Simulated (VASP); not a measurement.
VASP 6.6.1 run: LuAs

INCAR

```
LCHARG = .FALSE.
EDIFF = 1E-7
PREC = Medium
IVDW = 12
ISPIN = 2
GGA = PE
ISIF = 2
ISMEAR = -1
LWAVE = .FALSE.
IBRION = -1
NELM = 120
ENCUT = 520
MAGMOM = 1 1
NBANDS = 14
NSW = 0
LREAL = .FALSE.
SIGMA = 0.02
LASPH = .TRUE.
```

KPOINTS

```
KPOINTS created by Atomic Simulation Environment
0
Gamma
8 8 8
0 0 0
```

POSCAR

```
Lu As
 1.0000000000000000
     0.0000000000000000    3.0414704692000001    3.0414704692000001
     3.0414704692000001    0.0000000000000000    3.0414704692000001
     3.0414704692000001    3.0414704692000001    0.0000000000000000
 Lu  As
   1   1
Cartesian
  0.0000000000000000  0.0000000000000000  0.0000000000000000
  1.5207352346000000  1.5207352346000000  1.5207352346000000
```

The recommended PBE PAW datasets give the neutral cell 14 valence electrons.

Command

```
mpirun -np 1 vasp_std
```

Q: Predict the outcome of this run.

A: It converged. Results: pressure 6.5 GPa; magnetic moment of the cell 0.00 μB.

OSZICAR

```
N       E                     dE             d eps       ncg     rms          rms(c)
DAV:   1     0.446685967524E+02    0.44669E+02   -0.63121E+03  2436   0.998E+02
DAV:   2    -0.893056383694E+01   -0.53599E+02   -0.49978E+02  2750   0.375E+02
DAV:   3    -0.111532691051E+02   -0.22227E+01   -0.22140E+01  2508   0.522E+01
DAV:   4    -0.111690637778E+02   -0.15795E-01   -0.15783E-01  2310   0.320E+00
DAV:   5    -0.111693181387E+02   -0.25436E-03   -0.25433E-03  2336   0.370E-01    0.237E+01
DAV:   6    -0.108727447412E+02    0.29657E+00   -0.97966E-01  2794   0.101E+01    0.147E+01
DAV:   7    -0.108259265731E+02    0.46818E-01   -0.52718E-01  2636   0.718E+00    0.483E+00
DAV:   8    -0.108595345797E+02   -0.33608E-01   -0.93292E-02  2260   0.192E+00    0.147E+00
DAV:   9    -0.108509126259E+02    0.86220E-02   -0.15288E-02  2732   0.133E+00    0.458E-01
DAV:  10    -0.108506955481E+02    0.21708E-03   -0.17603E-03  2390   0.341E-01    0.109E-01
DAV:  11    -0.108507858626E+02   -0.90314E-04   -0.83865E-05  2656   0.930E-02    0.587E-02
DAV:  12    -0.108508780038E+02   -0.92141E-04   -0.10140E-04  2626   0.762E-02    0.296E-02
DAV:  13    -0.108508902703E+02   -0.12267E-04   -0.18471E-05  2300   0.445E-02    0.101E-02
DAV:  14    -0.108508908980E+02   -0.62772E-06   -0.53662E-06  2750   0.272E-02    0.921E-03
DAV:  15    -0.108508911807E+02   -0.28270E-06   -0.93914E-07  2396   0.686E-03    0.147E-03
DAV:  16    -0.108508912485E+02   -0.67743E-07   -0.98672E-08  1806   0.262E-03
   1 F= -.11538748E+02 E0= -.11538748E+02  d E =-.167962E-11  mag=    -0.0000
```

On sound settings PBE gives a gap of 1.50 eV on its mesh and a pressure of 8.7 GPa for the intended cell.

Run time: the VASP run behind this (2 atoms in its input) needed 29 s (wall time) on one MPI rank of Intel Xeon Platinum 8488C. The host was shared with other jobs, which can slow a run.
